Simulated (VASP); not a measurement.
Data:

```
Zr
1.0
    1.45153    -2.51412     0.00000
    1.45153     2.51412     0.00000
    0.00000     0.00000     4.92482
Zr
2
Cartesian
  1.45153   0.83804   1.23120
  1.45153  -0.83804   3.69361
```

All values below come from PBEsol GGA, VASP's PBE PAW potentials (set 64) (plane waves; VASP). Settings: 500 eV cut-off, 14×14×8 Γ-centred mesh, first-order Methfessel-Paxton smearing of 0.10 eV, potentials Zr_sv.

Energy and stress use the plane-wave basis of the starting cell.

**Question.** The ions, cell shape and volume at an external pressure of 45.0 GPa are relaxed. Predict the relaxed structure.

**Answer.** 
```
Zr
1.0
    1.39780    -2.42106     0.00000
    1.39780     2.42106     0.00000
    0.00000     0.00000     4.92745
Zr
2
Cartesian
  1.39780   0.80702   1.23186
  1.39780  -0.80702   3.69559
```
Space group P6_3/mmc (194), at a tolerance of 0.03 Å.

**Question.** How do energy and volume change from the first to the last step?

**Answer.** The energy (σ→0) changes by +301.7 meV/atom and the volume by -7.2 %, in 13 ionic steps.

| step | E(σ→0) (eV) | max force (eV/Å) | pressure (GPa) | volume (Å³) |
|---|---|---|---|---|
| 1 | -17.4247 | 0.000 | 30.17 | 35.94 |
| 2 | -14.4841 | 0.000 | 97.71 | 27.97 |
| 3 | -16.9028 | 0.000 | 43.80 | 33.67 |
| 4 | -16.8580 | 0.000 | 44.87 | 33.51 |
| 5 | -16.8446 | 0.000 | 45.20 | 33.46 |
| 6 | -16.8335 | 0.000 | 45.26 | 33.40 |
| 7 | -16.8180 | 0.000 | 45.39 | 33.34 |
| 8 | -16.7780 | 0.000 | 45.69 | 33.20 |
| 9 | -16.8082 | 0.000 | 45.45 | 33.30 |
| 10 | -16.7984 | 0.000 | 45.51 | 33.27 |
| 11 | -16.8023 | 0.000 | 45.49 | 33.28 |
| 12 | -16.8838 | 0.000 | 43.42 | 33.58 |
| 13 | -16.8213 | 0.000 | 45.00 | 33.35 |

The crystal is elemental Zr in the hcp structure. This run relaxes it under an external pressure of 45 GPa, where hcp is no longer the stable phase: under pressure zirconium turns to the omega phase and then to bcc. Symmetry was kept, so distortions that lower it aren't found.
